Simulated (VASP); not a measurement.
Level of theory: r2SCAN meta-GGA, VASP's PBE PAW potentials (set 64) (plane waves; VASP).

A VASP calculation is set up with these files.

POSCAR:
```
CdF2
1
    0.0000000000     2.6950000000     2.6950000000
    2.6950000000     0.0000000000     2.6950000000
    2.6950000000     2.6950000000     0.0000000000
Cd F
1 2
Direct
  0.0000000000   0.0000000000   0.0000000000
  0.2500000000   0.2500000000   0.2500000000
  0.7500000000   0.7500000000   0.7500000000
```

### INCAR
```
SYSTEM = CdF2
PREC = Accurate; ENCUT = 530; LREAL = F
LASPH = T
EDIFF = 1E-6; NELM = 100; ALGO = Normal
LMAXMIX = 4; LMIXTAU = T
ISMEAR = 0; SIGMA = 0.05
METAGGA = R2SCAN
IBRION = 2; NSW = 60; ISIF = 3
EDIFFG = -0.02
LWAVE = F; LCHARG = F
```

### KPOINTS
```
kpoints
0
G
  7 7 7
0 0 0
```

POTCAR, in this order: Cd F (PBE.64 set). Program: vasp_std.

Output

### OUTCAR
```
 ion  position               nearest neighbor table
   1  0.000  0.000  0.000-   3 2.33   3 2.33   3 2.33   2 2.33   2 2.33   2 2.33   3 2.33   2 2.33
  LATTYP: Found a face centered cubic cell.
 ALAT       =     5.3900000000
 Subroutine PRICEL returns:
 Original cell was already a primitive cell.
 Subroutine GETGRP returns: Found 48 space group operations
The static configuration has the point symmetry O_h .
The dynamic configuration has the point symmetry O_h .
 Subroutine INISYM returns: Found 48 space group operations
 Subroutine IBZKPT returns following result:
 Found     20 irreducible k-points:

 Following reciprocal coordinates:
            Coordinates               Weight
  0.000000  0.000000  0.000000      1.000000
  0.142857  0.000000  0.000000      8.000000
  0.285714  0.000000  0.000000      8.000000
  0.428571  0.000000  0.000000      8.000000
  0.142857  0.142857  0.000000      6.000000
  0.285714  0.142857  0.000000     24.000000
  0.428571  0.142857  0.000000     24.000000
 -0.428571  0.142857  0.000000     24.000000
 -0.285714  0.142857  0.000000     24.000000
 -0.142857  0.142857  0.000000     12.000000
  0.285714  0.285714  0.000000      6.000000
  0.428571  0.285714  0.000000     24.000000
 -0.428571  0.285714  0.000000     24.000000
 -0.285714  0.285714  0.000000     12.000000
  0.428571  0.428571  0.000000      6.000000
 -0.428571  0.428571  0.000000     12.000000
  0.428571  0.285714  0.142857     24.000000
 -0.428571  0.285714  0.142857     48.000000
 -0.428571  0.428571  0.142857     24.000000
 -0.285714  0.428571  0.142857     24.000000
   k-points           NKPTS =     20   k-points in BZ     NKDIM =     20   number of bands    NBANDS=     17
   number of dos      NEDOS =    301   number of ions     NIONS =      3
   total plane-waves  NPLWV =  27000
   dimension x,y,z NGX =    30 NGY =   30 NGZ =   30
   dimension x,y,z NGXF=    60 NGYF=   60 NGZF=   60
...
```

**OSZICAR**
```
       N       E                     dE             d eps       ncg     rms          rms(c)
DAV:   1     0.173376315239E+03    0.17338E+03   -0.16487E+04   704   0.161E+03
DAV:   2    -0.344356197024E+02   -0.20781E+03   -0.20257E+03   736   0.393E+02
DAV:   3    -0.431023110435E+02   -0.86667E+01   -0.86482E+01   743   0.902E+01
DAV:   4    -0.431436721915E+02   -0.41361E-01   -0.41352E-01   763   0.616E+00
DAV:   5    -0.431438157358E+02   -0.14354E-03   -0.14353E-03   741   0.337E-01    0.892E+00
DAV:   6    -0.334339801819E+02    0.97098E+01   -0.52366E+00   688   0.493E+01    0.104E+01
DAV:   7    -0.335227684569E+02   -0.88788E-01   -0.22804E+00   689   0.166E+01    0.473E+00
DAV:   8    -0.346006265166E+02   -0.10779E+01   -0.58193E-01   680   0.107E+01    0.236E+00
DAV:   9    -0.332915488878E+02    0.13091E+01   -0.42304E-01   680   0.747E+00    0.744E-01
DAV:  10    -0.336759042432E+02   -0.38436E+00   -0.44635E-01   680   0.677E+00    0.262E-01
DAV:  11    -0.337115490349E+02   -0.35645E-01   -0.12303E-02   684   0.151E+00    0.192E-01
DAV:  12    -0.337032695509E+02    0.82795E-02   -0.17572E-02   680   0.163E+00    0.277E-01
DAV:  13    -0.337186597101E+02   -0.15390E-01   -0.80884E-03   680   0.111E+00    0.671E-02
DAV:  14    -0.337192183196E+02   -0.55861E-03   -0.22245E-04   713   0.168E-01    0.348E-02
DAV:  15    -0.337194005629E+02   -0.18224E-03   -0.66941E-05   702   0.921E-02    0.184E-02
DAV:  16    -0.337194879154E+02   -0.87352E-04   -0.11781E-04   682   0.124E-01    0.131E-02
DAV:  17    -0.337195244330E+02   -0.36518E-04   -0.31644E-05   681   0.629E-02    0.228E-03
DAV:  18    -0.337195254303E+02   -0.99726E-06   -0.66636E-07   536   0.108E-02
   1 F= -.33719525E+02 E0= -.33719525E+02  d E =-.337195E+02
       N       E                     dE             d eps       ncg     rms          rms(c)
DAV:   1    -0.337509433296E+02   -0.31419E-01   -0.68078E-01   687   0.103E+01    0.137E+00
DAV:   2    -0.337218042556E+02    0.29139E-01   -0.99347E-02   684   0.317E+00    0.331E-01
DAV:   3    -0.337202256492E+02    0.15786E-02   -0.46866E-03   682   0.126E+00    0.326E-01
DAV:   4    -0.337200336803E+02    0.19197E-03   -0.80543E-04   680   0.471E-01    0.218E-01
DAV:   5    -0.337168224299E+02    0.32113E-02   -0.14212E-03   680   0.505E-01    0.160E-02
DAV:   6    -0.337202177724E+02   -0.33953E-02   -0.85203E-04   680   0.394E-01    0.833E-03
DAV:   7    -0.337202475388E+02   -0.29766E-04   -0.25904E-05   698   0.627E-02    0.880E-03
DAV:   8    -0.337202598335E+02   -0.12295E-04   -0.52286E-06   681   0.351E-02    0.715E-03
DAV:   9    -0.337202562506E+02    0.35829E-05   -0.54946E-06   684   0.307E-02    0.251E-03
DAV:  10    -0.337202609838E+02   -0.47332E-05   -0.12144E-06   520   0.140E-02    0.509E-04
DAV:  11    -0.337202605536E+02    0.43020E-06   -0.60387E-08   343   0.385E-03
   2 F= -.33720261E+02 E0= -.33720261E+02  d E =-.735123E-03
       N       E                     dE             d eps       ncg     rms          rms(c)
DAV:   1    -0.337226618275E+02   -0.24008E-02   -0.50498E-02   687   0.278E+00    0.370E-01
DAV:   2    -0.337204859714E+02    0.21759E-02   -0.73909E-03   684   0.863E-01    0.885E-02
DAV:   3    -0.337203838644E+02    0.10211E-03   -0.35035E-04   682   0.351E-01    0.858E-02
DAV:   4    -0.337203546496E+02    0.29215E-04   -0.60293E-05   680   0.128E-01    0.578E-02
DAV:   5    -0.337201815084E+02    0.17314E-03   -0.10053E-04   680   0.136E-01    0.475E-03
DAV:   6    -0.337203739602E+02   -0.19245E-03   -0.56597E-05   680   0.103E-01    0.224E-03
DAV:   7    -0.337203799971E+02   -0.60368E-05   -0.16933E-06   537   0.167E-02    0.216E-03
DAV:   8    -0.337203780586E+02    0.19385E-05   -0.37251E-07   511   0.887E-03    0.147E-03
DAV:   9    -0.337203795116E+02   -0.14530E-05   -0.32050E-07   501   0.770E-03    0.919E-04
DAV:  10    -0.337203792553E+02    0.25631E-06   -0.96165E-08   343   0.371E-03
   3 F= -.33720379E+02 E0= -.33720379E+02  d E =-.853825E-03
```

File OUTCAR:
```
------------------------ aborting loop because EDIFF is reached ----------------------------------------
  FORCE on cell =-STRESS in cart. coord.  units (eV):
  Direction    XX          YY          ZZ          XY          YZ          ZX
  --------------------------------------------------------------------------------------
  Total        0.0015931      0.0015931      0.0015931     -0.0000000     -0.0000000      0.0000000
  in kB        0.0646976      0.0646976      0.0646976     -0.0000000     -0.0000000      0.0000000
  external PRESSURE =       0.0646976 kB  Pullay stress =       0.0000000 kB
  volume of cell :       39.45
      direct lattice vectors                 reciprocal lattice vectors
     0.000000000  2.701975879  2.701975879    -0.185049764  0.185049764  0.185049764
     2.701975879  0.000000000  2.701975879     0.185049764 -0.185049764  0.185049764
     2.701975879  2.701975879  0.000000000     0.185049764  0.185049764 -0.185049764
 POSITION                                       TOTAL-FORCE (eV/Angst)
 -----------------------------------------------------------------------------------
      0.00000      0.00000      0.00000         0.000000     -0.000000      0.000000
      1.35099      1.35099      1.35099         0.000000      0.000000      0.000000
      4.05296      4.05296      4.05296        -0.000000     -0.000000     -0.000000
 -----------------------------------------------------------------------------------
    total drift:                                0.000000     -0.000000      0.000000
  FREE ENERGIE OF THE ION-ELECTRON SYSTEM (eV)
  ---------------------------------------------------
  free  energy   TOTEN  =       -33.7203792553 eV

  energy  without entropy=      -33.7203792553  energy(sigma->0) =      -33.72037926

 reached required accuracy - stopping structural energy minimisation
```
(Selected blocks of OUTCAR.)

File CONTCAR:
```
CdF2
   1.00000000000000
     0.0000000000000000    2.7019758794169189    2.7019758794169189
     2.7019758794169189    0.0000000000000000    2.7019758794169189
     2.7019758794169189    2.7019758794169189    0.0000000000000000
  Cd              F
     1     2
Direct
     0.0000000000000000    0.0000000000000000    0.0000000000000000
     0.2500000000000000    0.2500000000000000    0.2500000000000000
     0.7500000000000000    0.7500000000000000    0.7500000000000000
```

The compound is CdF2 in the fluorite structure. This run relaxes it. Symmetry was kept, so distortions that lower it aren't found. The start is an unrelaxed fluorite cell with a = 5.39 Å.
